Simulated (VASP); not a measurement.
Method: PBE GGA with D4 dispersion, VASP's PBE PAW potentials (set 64) (plane waves; VASP).

VASP ran on this input.

### POSCAR
```
HgS
2.9024940
  0.0000000000   0.9999998520   0.9999998520
  0.9999998520   0.0000000000   0.9999998520
  0.9999998520   0.9999998520   0.0000000000
Hg S
1 1
direct
  0.0000000000   0.0000000000   0.0000000000
  0.2500000000   0.2500000000   0.2500000000
```

File KPOINTS:
```
K-points
0
gamma
11 11 11
0 0 0
```

**INCAR**
```
SYSTEM = HgS
PREC = Accurate
ENCUT = 520
EDIFF = 1E-7
NELM = 100
ALGO = Normal
LREAL = .FALSE.
LASPH = .TRUE.
ISMEAR = 1
SIGMA = 0.1
GGA = PE
IVDW = 13
LMAXMIX = 6
LWAVE = .FALSE.
LCHARG = .FALSE.
ISIF = 2
```

POTCAR, in this order: Hg S (PBE.64 set). Program: vasp_std.

Unless said otherwise, spin-orbit coupling is left out, though it shifts the bands of the heavy elements here.

**Question.** What does the run give for the energy per atom (σ→0), dispersion energy, pressure, band gap (on the k-mesh)?

**Answer.** 
```yaml
energy per atom (σ→0): -2.572 eV/atom
dispersion_energy: -682 meV
band gap (on the k-mesh): none (metal, semimetal or under 0.01 eV)
pressure: 4.03 GPa
```

OSZICAR:
```
...
DAV:  10    -0.446109190475E+01    0.29033E-05   -0.29829E-04  1591   0.258E-01    0.621E-02
DAV:  11    -0.446109845605E+01   -0.65513E-05   -0.31028E-05  1651   0.480E-02    0.606E-02
DAV:  12    -0.446111199828E+01   -0.13542E-04   -0.30214E-05  1501   0.470E-02    0.379E-02
DAV:  13    -0.446111591325E+01   -0.39150E-05   -0.29858E-05  1461   0.690E-02    0.417E-02
DAV:  14    -0.446111559605E+01    0.31720E-06   -0.30718E-06  1631   0.145E-02    0.252E-02
DAV:  15    -0.446111493603E+01    0.66002E-06   -0.18524E-06  1581   0.871E-03    0.954E-03
DAV:  16    -0.446111485006E+01    0.85965E-07   -0.11526E-07  1201   0.289E-03
   1 F= -.51433031E+01 E0= -.51433505E+01  d E =0.142266E-03
```

The compound is HgS in the zinc blende structure, metacinnabar; cinnabar is the stable form. This cell is one point of a volume scan, at 0.94 of the reference volume.
